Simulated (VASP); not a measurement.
# Si (a cell with a defect) in VASP: further runs

Runs on Si (a cell with a defect). Level: PBE. Tasks: single point.

Program: VASP 6.6.1. These are calculated values, not measurements. Logs are shortened: lines on timing, memory, paths and dates and some standing lists are left out, and cuts for length are marked.

### Step 1. The cell of the first run

The cell holds a defect, 17 atoms: a = 7.679 Å, b = 7.679 Å, c = 7.679 Å, α = 60.00°, β = 60.00°, γ = 60.00°.

### Step 2. Single point, PBE

Input file INCAR:

```
SYSTEM = Si
ALGO = Normal
EDIFF = 1E-7
ENCUT = 520
GGA = PE
ISIF = 2
ISMEAR = 0
LASPH = .TRUE.
LCHARG = .TRUE.
LELF = .TRUE.
LREAL = Auto
LVHAR = .TRUE.
LWAVE = .FALSE.
NBANDS = 48
NELM = 100
PREC = Accurate
SIGMA = 0.02
```

Input file KPOINTS:

```
k-points
0
G
  2 2 2
  0 0 0
```

Input file POSCAR:

```
Si
1.0
    0.0000000000      5.4300000000      5.4300000000
    5.4300000000      0.0000000000      5.4300000000
    5.4300000000      5.4300000000      0.0000000000
Si
17
Direct
   -0.0060367403     -0.0024360037     -0.0031037753
    0.0801197053      0.1402760589      0.1394709024
   -0.0060732044     -0.0023824125      0.5109231123
    0.1340391344      0.1145577348      0.6253814917
   -0.0060109576      0.5117146409     -0.0031430018
    0.1341063536      0.6260857274      0.1138516575
    0.0370537753      0.4879200737      0.4872075506
    0.1340678637      0.6261218232      0.6253522099
    0.4535583794      0.0158224678      0.0149609576
    0.6158709945      0.1184371087      0.1178341621
    0.5057911602     -0.0183782689      0.5059732965
    0.6158424494      0.1185313996      0.6471540516
    0.5058327808      0.5066904236     -0.0190937385
    0.6158856354      0.6480239411      0.1177734807
    0.5058092081      0.5067178637      0.5059576427
    0.6622676796      0.6128588398      0.6121266114
    0.6776750460      0.2745004604      0.2735371087
```

Potentials or basis: VASP PAW PBE potentials, release 64 (Si).

Launch:

```console
cat potpaw_PBE.64/Si/POTCAR > POTCAR
mpirun -np 1 vasp_std > vasp.out
```

OUTCAR:

```text
SYSTEM = Si
   EDIFF = 1E-7
   ENCUT = 520
   GGA = PE
   ISIF = 2
   ISMEAR = 0
   LASPH = .TRUE.
   LREAL = Auto
   NELM = 100
   PREC = Accurate

 ion  position               nearest neighbor table
   1  0.994  0.998  0.997-   6 2.33   4 2.33   2 2.34  10 2.37  17 3.02
   2  0.080  0.140  0.139-   9 2.34   5 2.34   1 2.34   3 2.34  17 2.52
   3  0.994  0.998  0.511-   8 2.33   4 2.33   2 2.34  12 2.37  17 3.02
   4  0.134  0.115  0.625-  11 2.33   3 2.33   1 2.33   7 2.35
   5  0.994  0.512  0.997-   6 2.33   8 2.33   2 2.34  14 2.37  17 3.02
   6  0.134  0.626  0.114-  13 2.33   1 2.33   5 2.33   7 2.35
   7  0.037  0.488  0.487-   6 2.35   8 2.35   4 2.35  16 2.35
   8  0.134  0.626  0.625-  15 2.33   3 2.33   5 2.33   7 2.35
   9  0.454  0.016  0.015-  14 2.32  10 2.32  12 2.32   2 2.34
  10  0.616  0.118  0.118-   9 2.32   1 2.37  17 2.38  11 2.44  13 2.44
  11  0.506  0.982  0.506-  16 2.32   4 2.33  10 2.44  12 2.44  17 2.57
  12  0.616  0.119  0.647-   9 2.32   3 2.37  17 2.38  11 2.44  15 2.44
  13  0.506  0.507  0.981-  16 2.32   6 2.33  14 2.44  10 2.44  17 2.56
  14  0.616  0.648  0.118-   9 2.32   5 2.37  17 2.38  15 2.44  13 2.44
  15  0.506  0.507  0.506-  16 2.32   8 2.33  14 2.44  12 2.44  17 2.57
  16  0.662  0.613  0.612-  11 2.32  15 2.32  13 2.32   7 2.35
  17  0.678  0.275  0.274-  14 2.38  10 2.38  12 2.38   2 2.52  13 2.56  15 2.57  11 2.57   5 3.02
                             1 3.02   3 3.02

  LATTYP: Found a face centered cubic cell.
 ALAT       =    10.8600000000

  Lattice vectors:

 A1 = (   0.0000000000,   5.4300000000,   5.4300000000)
 A2 = (   5.4300000000,   0.0000000000,   5.4300000000)
 A3 = (   5.4300000000,   5.4300000000,   0.0000000000)

Analysis of symmetry for initial positions (statically):
=====================================================================
 Subroutine PRICEL returns:
 Original cell was already a primitive cell.

 Routine SETGRP: Setting up the symmetry group for a
 face centered cubic supercell.

 Subroutine GETGRP returns: Found  1 space group operations
 (whereof  1 operations were pure point group operations)
 out of a pool of 48 trial point group operations.

The static configuration has the point symmetry C_1 .

Analysis of symmetry for dynamics (positions and initial velocities):
=====================================================================
 Subroutine PRICEL returns:
 Original cell was already a primitive cell.

 Routine SETGRP: Setting up the symmetry group for a
 face centered cubic supercell.

 Subroutine GETGRP returns: Found  1 space group operations
 (whereof  1 operations were pure point group operations)
 out of a pool of 48 trial point group operations.

The dynamic configuration has the point symmetry C_1 .

 Subroutine INISYM returns: Found  1 space group operations
 (whereof  1 operations are pure point group operations),
 and found     1 'primitive' translations

----------------------------------------------------------------------------------------

                                     Primitive cell

  volume of cell :     320.2060

  direct lattice vectors                    reciprocal lattice vectors
     0.000000000  5.430000000  5.430000000    -0.092081031  0.092081031  0.092081031
     5.430000000  0.000000000  5.430000000     0.092081031 -0.092081031  0.092081031
     5.430000000  5.430000000  0.000000000     0.092081031  0.092081031 -0.092081031

  length of vectors
     7.679179644  7.679179644  7.679179644     0.159489025  0.159489025  0.159489025

  position of ions in fractional coordinates (direct lattice)
     0.993963260  0.997563996  0.996896225
     0.080119705  0.140276059  0.139470902
     0.993926796  0.997617588  0.510923112
     0.134039134  0.114557735  0.625381492
     0.993989042  0.511714641  0.996856998
     0.134106354  0.626085727  0.113851657
[... 9 lines left out ...]
     0.662267680  0.612858840  0.612126611
     0.677675046  0.274500460  0.273537109

  ion indices of the primitive-cell ions
   primitive index   ion index
                 1           1
                 2           2
                 3           3
                 4           4
                 5           5
                 6           6
[... 9 lines left out ...]
                16          16
                17          17

----------------------------------------------------------------------------------------

 KPOINTS: k-points

Automatic generation of k-mesh.
 Grid dimensions read from file:
 generate k-points for:    2    2    2

 Generating k-lattice:

  Cartesian coordinates                     Fractional coordinates (reciprocal lattice)
    -0.046040516  0.046040516  0.046040516     0.500000000  0.000000000  0.000000000
     0.046040516 -0.046040516  0.046040516     0.000000000  0.500000000  0.000000000
     0.046040516  0.046040516 -0.046040516     0.000000000  0.000000000  0.500000000

  Length of vectors
     0.079744512  0.079744512  0.079744512

[... 39 lines left out ...]
   NSW    =      0    number of steps for IOM
   IBRION =     -1    ionic relax: 0-MD 1-quasi-New 2-CG
   NFREE  =      0    steps in history (QN), initial steepest desc. (CG)
   ISIF   =      2    stress and relaxation
   ISYM   =      2    0-nonsym 1-usesym 2-fastsym
   POTIM  = 0.5000    time-step for ionic-motion
   TEBEG  =    0.0;   TEEND  =   0.0 temperature during run
   PSTRESS=    0.0 pullay stress
   NELECT =      68.0000    total number of electrons
   NUPDOWN=      -1.0000    fix difference up-down
   EMIN   =  10.00;   EMAX   =-10.00  energy-range for DOS
   EFERMI =   0.00;   METHOD = LEGACY
   ISMEAR =     0;   SIGMA  =   0.02  broadening in eV -4-tet -1-fermi 0-gaus
   EFERMI_NEDOS =   21; number of points for ismear=-14 and -15
   IALGO  =     38    algorithm
   IMIX   =      4    mixing-type and parameters
     AMIX     =   0.40;   BMIX     =  1.00
     AMIX_MAG =   1.60;   BMIX_MAG =  1.00
  volume/ion in A,a.u.               =      18.84       127.11
  Fermi-wavevector in a.u.,A,eV,Ry     =   0.976715  1.845724 12.979587  0.953973
  Thomas-Fermi vector in A             =   2.107356
   LORBIT       =      0    0 simple, 1 ext, 2 COOP (PROOUT), +10 PAW based schemes
   GGA     = PE    functional components
   LHFCALC =     F    Hartree Fock is set to
   AEXX    =    0.0000 exact exchange contribution
   IVDW    =     0    specifies the selected vdW correction
   LEPSILON=     F    determine dielectric tensor
   LRPA    =     F    only Hartree local field effects (RPA)
 non-spin polarized calculation
 Gauss-broadening in eV      SIGMA  =   0.02
  energy-cutoff  :      520.00
  volume of cell :      320.21
 maximum number of plane-waves:      8646
 NGX is ok and might be reduce to    60
   NGX = 29   NGY = 29   NGZ = 29

 number of electron      68.0000000 magnetization

 Free energy of the ion-electron system (eV)
  ---------------------------------------------------
  ext. energy  EPLUGINS =         0.00000000
  ---------------------------------------------------
  free energy    TOTEN  =       -87.78870153 eV

  energy without entropy =      -87.78484552  energy(sigma->0) =      -87.78677352

 E-fermi :   6.8638     XC(G=0):  -9.6875

 val. band max:        6.7630317817   @ k =   0.0000   0.0000   0.0000
 cond. band min:       6.8695773270   @ k =   0.5000   0.5000   0.0000
 fundamental gap:      0.1065455453
 Fermi energy:         6.8637661205

 k-point     1 :       0.0000    0.0000    0.0000
  band No.  band energies     occupation
      1      -6.2788      2.00000
      2      -3.8340      2.00000
      3      -3.6262      2.00000
      4      -3.6260      2.00000
      5      -3.4838      2.00000
      6      -2.7078      2.00000
[... 38 lines left out ...]
     45       8.2710      0.00000
     46       8.8750      0.00000

 k-point     2 :       0.5000    0.0000    0.0000
  band No.  band energies     occupation
      1      -5.8909      2.00000
      2      -4.8891      2.00000
      3      -3.4821      2.00000
      4      -3.4184      2.00000
      5      -3.4181      2.00000
      6      -2.9792      2.00000
[... 286 lines left out ...]
 k-point     8 :       0.5000    0.0000    0.5000
  band No.  band energies     occupation
      1      -5.7212      2.00000
      2      -4.7051      2.00000
      3      -4.0232      2.00000
      4      -3.8738      2.00000
      5      -3.8200      2.00000
      6      -3.6262      2.00000
[... 38 lines left out ...]
     45      10.1738      0.00000
     46      10.3944      0.00000
 [bands above 46 left out]

------------------------ aborting loop because EDIFF is reached ----------------------------------------

  FORCE on cell =-STRESS in cart. coord.  units (eV):
  Direction    XX          YY          ZZ          XY          YZ          ZX
  --------------------------------------------------------------------------------------
  -------------------------------------------------------------------------------------
  Total        9.6538306      9.6775238      9.6423881      0.9854117     -0.9874481      0.9876748
  in kB       48.3037417     48.4222923     48.2464879      4.9305892     -4.9407784      4.9419126
  external PRESSURE =      48.3241739 kB  Pullay stress =       0.0000000 kB

 VOLUME and BASIS-vectors are now :
 -----------------------------------------------------------------------------
  energy-cutoff  :      520.00
  volume of cell :      320.21
      direct lattice vectors                 reciprocal lattice vectors
     0.000000000  5.430000000  5.430000000    -0.092081031  0.092081031  0.092081031
     5.430000000  0.000000000  5.430000000     0.092081031 -0.092081031  0.092081031
     5.430000000  5.430000000  0.000000000     0.092081031  0.092081031 -0.092081031

 POSITION                                       TOTAL-FORCE (eV/Angst)
 -----------------------------------------------------------------------------------
     10.82992     10.81037     10.81399         0.018593     -0.000642     -0.000375
      1.51903      1.19238      1.19675        -0.041213      0.042388      0.041082
      8.19138      8.17133     10.81409         0.000275     -0.018015      0.000002
      4.01787      4.12365      1.34988         0.027583     -0.027576      0.007138
      8.19154     10.81029      8.17597         0.000807     -0.001060     -0.019034
      4.01786      1.34641      4.12784         0.027386      0.007997     -0.027306
[... 9 lines left out ...]
      6.65167      6.91996      6.92394         0.069529     -0.069562     -0.069704
      2.97584      5.16508      5.17031        -0.294890      0.295553      0.293034
 -----------------------------------------------------------------------------------
    total drift:                               -0.000093     -0.003065      0.000348

  FREE ENERGIE OF THE ION-ELECTRON SYSTEM (eV)
  ---------------------------------------------------
  free  energy   TOTEN  =       -87.7887015271 eV

  energy  without entropy=      -87.7848455218  energy(sigma->0) =      -87.78677352
```

It took 2.3 min on 1 thread of Intel Xeon 6975P-C (Granite Rapids), shared host; peak memory 0.46 GiB.

Results:

| Item | Value |
| --- | --- |
| Free energy | -87.7887 eV |
| Pressure | 4.8 GPa |
| Largest force | 0.510 eV/Å |
| Band gap on the k mesh | zero (band 34 reaches 6.87 eV, above the bottom of band 35 at 6.76 eV) |

Forces in eV/Å, atoms in the order of the input:
```
Si   0.019 -0.001  0.000
Si  -0.041  0.042  0.041
Si   0.000 -0.018  0.000
Si   0.028 -0.028  0.007
Si   0.001 -0.001 -0.019
Si   0.027  0.008 -0.027
Si   0.114 -0.114 -0.114
Si  -0.007 -0.028 -0.028
Si  -0.015  0.014  0.015
Si   0.035 -0.009 -0.008
Si   0.026 -0.025  0.002
Si   0.009 -0.035 -0.009
Si   0.024  0.001 -0.024
Si   0.008 -0.009 -0.035
Si  -0.002 -0.025 -0.025
Si   0.070 -0.070 -0.070
Si  -0.295  0.296  0.293
```

Stress tensor (GPa, compression positive):
```
 4.83  0.49  0.49
 0.49  4.84 -0.49
 0.49 -0.49  4.82
```

Levels at points of the mesh, in eV from the Fermi level:
```csv
k point,band 31,band 32,band 33,band 34,band 35,band 36,band 37,band 38
"(0.00, 0.00, 0.00)",-0.94,-0.75,-0.75,-0.44,-0.10,-0.10,0.13,0.13
"(0.50, 0.00, 0.00)",-1.52,-1.36,-1.36,-0.31,0.40,0.40,1.12,1.12
"(0.00, 0.50, 0.00)",-1.45,-1.42,-1.16,-0.19,0.21,0.79,0.84,0.92
"(0.00, 0.00, 0.50)",-1.45,-1.42,-1.15,-0.19,0.21,0.79,0.84,0.92
"(0.50, 0.50, 0.50)",-1.45,-1.42,-1.15,-0.19,0.21,0.79,0.84,0.92
"(0.50, 0.50, 0.00)",-1.97,-1.81,-0.88,0.01,0.51,1.17,1.28,1.29
"(0.00, 0.50, 0.50)",-1.97,-1.81,-0.88,0.01,0.51,1.17,1.28,1.29
"(0.50, 0.00, 0.50)",-1.97,-1.81,-0.88,0.01,0.51,1.17,1.28,1.29
```

Caveat: the k points lie up to 0.50 Å⁻¹ apart.

### Step 3. Single point, PBE

Input file INCAR:

```
  PREC = Accurate
  ENCUT = 520
  EDIFF = 1E-6
  ISMEAR = 0
  SIGMA = 0.02
  LREAL = Auto
  LASPH = True
  NELM = 60
  ALGO = Normal
  ISIF = 2
  LWAVE = False
  LCHARG = False
  GGA = PE
  NBANDS = 48
```

Input file KPOINTS:

```
regular mesh
0
Gamma
  2 2 2
```

Input file POSCAR:

```
Si
1.0
    0.0000000000      5.4300000000      5.4300000000
    5.4300000000      0.0000000000      5.4300000000
    5.4300000000      5.4300000000      0.0000000000
Si
17
Direct
   -0.0087666667     -0.0010079190     -0.0013189687
    0.0890089319      0.1368212707      0.1365096685
   -0.0087638122     -0.0010105893      0.5099431860
    0.1313255985      0.1133092081      0.6271081031
   -0.0087627072      0.5102549724     -0.0013225599
    0.1313262431      0.6274194291      0.1129986188
    0.0452179558      0.4847498158      0.4844391344
    0.1313287293      0.6274158379      0.6271031308
    0.4632935543      0.0120589319      0.0117482505
    0.6194894107      0.1182290055      0.1179179558
    0.5093465009     -0.0229953039      0.5062523941
    0.6194912523      0.1182280847      0.6432126151
    0.5093466851      0.5065634438     -0.0233037753
    0.6194918969      0.6435233886      0.1179167587
    0.5093481584      0.5065564457      0.5062426335
    0.6718838858      0.6091918048      0.6088835175
    0.4480202578      0.3504762431      0.3501705341
```

Potentials or basis: VASP PAW PBE potentials, release 64 (Si).

Launch:

```console
cat potpaw_PBE.64/Si/POTCAR > POTCAR
mpirun -np 1 vasp_std > vasp.out
```

Wall time 1.7 min (1 thread of Intel Xeon 6975P-C (Granite Rapids), shared host); peak memory 0.44 GiB.

The run converged. Its results:

```yaml
Free_energy: -87.7884 eV
Pressure: 4.8 GPa
Largest_force: 0.517 eV/Å
Band_gap_on_the_k_mesh: zero (band 34 reaches 6.87 eV, above the bottom of band 35 at 6.76 eV)
```

Forces on the atoms (eV/Å):
```
Si  -0.006  0.028  0.028
Si  -0.091  0.090  0.090
Si  -0.027  0.006  0.029
Si   0.002 -0.002  0.012
Si  -0.027  0.029  0.006
Si   0.002  0.012 -0.002
Si   0.033 -0.034 -0.034
Si  -0.011 -0.002 -0.002
Si  -0.078  0.076  0.076
Si   0.016  0.036  0.036
Si  -0.010  0.011  0.039
Si  -0.036 -0.016  0.037
Si  -0.010  0.039  0.011
Si  -0.036  0.037 -0.016
Si  -0.040  0.009  0.009
Si   0.021 -0.020 -0.020
Si   0.298 -0.298 -0.298
```

Stress tensor (GPa, compression positive):
```
 4.84  0.48  0.48
 0.48  4.84 -0.48
 0.48 -0.48  4.84
```

Levels at points of the mesh, in eV from the Fermi level:
```
           k point  band 31  band 32  band 33  band 34  band 35  band 36  band 37  band 38
(0.00, 0.00, 0.00)    -0.94    -0.75    -0.75    -0.45    -0.10    -0.10     0.13     0.13
(0.50, 0.00, 0.00)    -1.52    -1.36    -1.36    -0.31     0.40     0.40     1.12     1.12
(0.00, 0.50, 0.00)    -1.45    -1.42    -1.15    -0.19     0.21     0.79     0.84     0.92
(0.50, 0.50, 0.50)    -1.45    -1.42    -1.15    -0.19     0.21     0.79     0.84     0.92
(0.50, 0.50, 0.00)    -1.96    -1.81    -0.87     0.01     0.51     1.17     1.28     1.29
(0.00, 0.50, 0.50)    -1.96    -1.81    -0.87     0.01     0.51     1.17     1.28     1.29
```

Caveat: the k points lie up to 0.50 Å⁻¹ apart.

### Step 4. Single point, PBE

Input file INCAR:

```
ALGO     = Normal         # electronic algorithm
EDIFF    = 1E-7           # SCF threshold, eV
ENCUT    = 520            # plane-wave cutoff, eV
GGA      = PE             # functional
ISIF     = 2              # what is computed and relaxed
ISMEAR   = 0              # smearing method
LASPH    = T              # aspherical terms in the spheres
LCHARG   = T              # write CHGCAR
LELF     = T              # ELF
LREAL    = Auto         
LVHAR    = T            
LWAVE    = F              # write WAVECAR
NBANDS   = 48             # bands
NELM     = 100            # most SCF steps
PREC     = Accurate       # precision mode
SIGMA    = 0.02           # smearing width, eV
```

Input file KPOINTS:

```
k-points
0
Gamma
  2 2 2
```

Input file POSCAR:

```
Si
1.0
    0.0000000000      5.4300000000      5.4300000000
    5.4300000000      0.0000000000      5.4300000000
    5.4300000000      5.4300000000      0.0000000000
Si
17
Direct
   -0.0071662983     -0.0012353591     -0.0016440147
    0.0909734807      0.1362887661      0.1359889503
   -0.0068606814     -0.0015969613      0.5093231123
    0.1330478821      0.1125233886      0.6269230203
   -0.0069151934      0.5096115101     -0.0019183241
    0.1329829650      0.6273308471      0.1120547882
    0.0478860958      0.4839054328      0.4834159300
    0.1333111418      0.6268026703      0.6265197974
    0.4653076427      0.0114868324      0.0111938306
    0.6210848987      0.1180449355      0.1175464088
    0.5111782689     -0.0238734807      0.5063751381
    0.6212656538      0.1177546041      0.6425597606
    0.5111434622      0.5067392265     -0.0244241252
    0.6212275322      0.6428293738      0.1173918048
    0.5113418048      0.5057412523      0.5055924494
    0.6740448435      0.6084242173      0.6078096685
    0.4491344383      0.3498863720      0.3494034991
```

Launch:

```console
cat potpaw_PBE.64/Si/POTCAR > POTCAR
mpirun -np 1 vasp_std > vasp.out
```

Wall time 1.9 min (1 thread of Intel Xeon 6975P-C (Granite Rapids), shared host); peak memory 0.47 GiB.

The run converged. Its results:

| Quantity | Value |
| --- | --- |
| Free energy | -87.7904 eV |
| Pressure | 4.8 GPa |
| Largest force | 0.486 eV/Å |
| Band gap on the k mesh | zero (band 34 reaches 6.87 eV, above the bottom of band 35 at 6.76 eV) |

Forces in eV/Å, atoms in the order of the input:
```
Si  -0.003  0.020  0.019
Si  -0.095  0.095  0.095
Si  -0.020  0.006  0.020
Si   0.000 -0.002  0.019
Si  -0.020  0.020  0.006
Si   0.000  0.019 -0.002
Si   0.062 -0.062 -0.062
Si  -0.020 -0.002 -0.002
Si  -0.076  0.077  0.077
Si   0.013  0.037  0.033
Si  -0.011 -0.002  0.047
Si  -0.037 -0.010  0.039
Si  -0.007  0.046 -0.001
Si  -0.034  0.040 -0.011
Si  -0.050  0.000  0.004
Si   0.011 -0.002 -0.006
Si   0.285 -0.280 -0.276
```

Stress tensor (GPa, compression positive):
```
 4.88  0.49  0.49
 0.49  4.80 -0.48
 0.49 -0.48  4.81
```

Levels at points of the mesh, in eV from the Fermi level:
```csv
k point,band 31,band 32,band 33,band 34,band 35,band 36,band 37,band 38
"(0.00, 0.00, 0.00)",-0.93,-0.75,-0.75,-0.45,-0.10,-0.10,0.13,0.13
"(0.50, 0.00, 0.00)",-1.52,-1.36,-1.36,-0.32,0.39,0.41,1.12,1.12
"(0.00, 0.50, 0.00)",-1.45,-1.42,-1.15,-0.19,0.21,0.79,0.84,0.92
"(0.00, 0.00, 0.50)",-1.45,-1.42,-1.15,-0.19,0.21,0.79,0.84,0.92
"(0.50, 0.50, 0.50)",-1.45,-1.42,-1.14,-0.19,0.21,0.79,0.84,0.92
"(0.50, 0.50, 0.00)",-1.97,-1.81,-0.88,0.01,0.50,1.17,1.28,1.29
"(0.00, 0.50, 0.50)",-1.97,-1.81,-0.88,0.01,0.51,1.17,1.28,1.28
"(0.50, 0.00, 0.50)",-1.97,-1.81,-0.87,0.00,0.50,1.17,1.28,1.29
```

Caveat: the k points lie up to 0.50 Å⁻¹ apart.
